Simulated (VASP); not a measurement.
Method: PBE GGA, VASP's PBE PAW potentials (set 64) (plane waves; VASP 6.6.1).

VASP input:

INCAR:
```
ALGO = Normal
EDIFF = 1E-6
ENCUT = 500
GGA = PE
ICHARG = 11
ISMEAR = 0
LASPH = .TRUE.
LCHARG = .FALSE.
LMAXMIX = 4
LREAL = .FALSE.
LWAVE = .FALSE.
NELM = 100
PREC = Accurate
SIGMA = 0.05
SYSTEM = Cu3N
```

File KPOINTS:
```
k-points along high-symmetry lines
15
Line-mode
Reciprocal
  0.000000   0.000000   0.000000 ! GAMMA
  0.000000   0.500000   0.000000 ! X

  0.000000   0.500000   0.000000 ! X
  0.500000   0.500000   0.000000 ! M

  0.500000   0.500000   0.000000 ! M
  0.000000   0.000000   0.000000 ! GAMMA

  0.000000   0.000000   0.000000 ! GAMMA
  0.500000   0.500000   0.500000 ! R

  0.500000   0.500000   0.500000 ! R
  0.000000   0.500000   0.000000 ! X

  0.500000   0.500000   0.500000 ! R
  0.500000   0.500000   0.000000 ! M
```

### POSCAR
```
Cu3N
1
    3.8300136592     0.0000000000    -0.0000000000
    0.0000000000     3.8300136592     0.0000000000
    0.0000000000     0.0000000000     3.8300136592
Cu N
3 1
Direct
  0.0000000000   0.0000000000   0.5000000000
  0.5000000000   0.0000000000   0.0000000000
  0.0000000000   0.5000000000   0.0000000000
  0.0000000000   0.0000000000   0.0000000000
```

POTCAR, in this order: Cu N (PBE.64 set). Program: vasp_std. Read from the step before: CHGCAR.

The resulting files:

File OSZICAR:
```
       N       E                     dE             d eps       ncg     rms          rms(c)
DAV:   1     0.273936157496E+03    0.27394E+03   -0.17812E+04  4140   0.258E+03
DAV:   2     0.114469144519E+02   -0.26249E+03   -0.25655E+03  4140   0.403E+02
DAV:   3    -0.164781326223E+02   -0.27925E+02   -0.26835E+02  5846   0.160E+02
DAV:   4    -0.174922261137E+02   -0.10141E+01   -0.10069E+01  5592   0.320E+01
DAV:   5    -0.175080135185E+02   -0.15787E-01   -0.15782E-01  5739   0.341E+00
DAV:   6    -0.175083458769E+02   -0.33236E-03   -0.33235E-03  5808   0.382E-01
DAV:   7    -0.175083537372E+02   -0.78603E-05   -0.78601E-05  5121   0.547E-02
DAV:   8    -0.175083541486E+02   -0.41138E-06   -0.41125E-06  3999   0.107E-02
   1 F= -.17508354E+02 E0= -.17508352E+02  d E =-.394502E-05
```

File OUTCAR:
```
 val. band max:        4.7674603299   @ k =   0.5000   0.5000   0.5000

 cond. band min:       5.0294316762   @ k =   0.5000   0.5000   0.0000



 k-point     1 :       0.0000    0.0000    0.0000
  band No.  band energies     occupation
      1     -11.9323      2.00000
      2      -0.3738      2.00000
      3       0.0850      2.00000
      4       0.0850      2.00000
      5       0.0850      2.00000
      6       0.9903      2.00000
      7       0.9903      2.00000
      8       0.9903      2.00000
      9       1.3908      2.00000
     10       1.3908      2.00000
     11       2.2798      2.00000
     12       2.2798      2.00000
     13       2.4673      2.00000
     14       2.4673      2.00000
     15       2.4673      2.00000
     16       2.9802      2.00000
     17       2.9802      2.00000
     18       2.9802      2.00000
     19       3.0203      2.00000
     20       5.7305      0.00000
     21      10.0155      0.00000
     22      10.0155      0.00000
     23      11.3681      0.00000

 k-point     2 :       0.0000    0.0357    0.0000
  band No.  band energies     occupation
      1     -11.9277      2.00000
      2      -0.3824      2.00000
      3       0.0497      2.00000
      4       0.0687      2.00000
      5       0.0687      2.00000
      6       0.9916      2.00000
      7       1.0064      2.00000
      8       1.0064      2.00000
      9       1.3923      2.00000
     10       1.3962      2.00000
     11       2.2800      2.00000
     12       2.3046      2.00000
     13       2.4659      2.00000
     14       2.4674      2.00000
     15       2.4674      2.00000
     16       2.9802      2.00000
     17       2.9838      2.00000
     18       2.9838      2.00000
     19       3.0172      2.00000
     20       5.7464      0.00000
     21       9.9293      0.00000
     22      10.0231      0.00000
     23      11.3748      0.00000

 k-point     3 :       0.0000    0.0714    0.0000
  band No.  band energies     occupation
...
```

The density is held fixed in this step, so its total energy and stress have no physical meaning.

The structure comes from a computed database's Cu3N entry (Pm-3m); how it stands against other phases isn't given here. It was relaxed first.
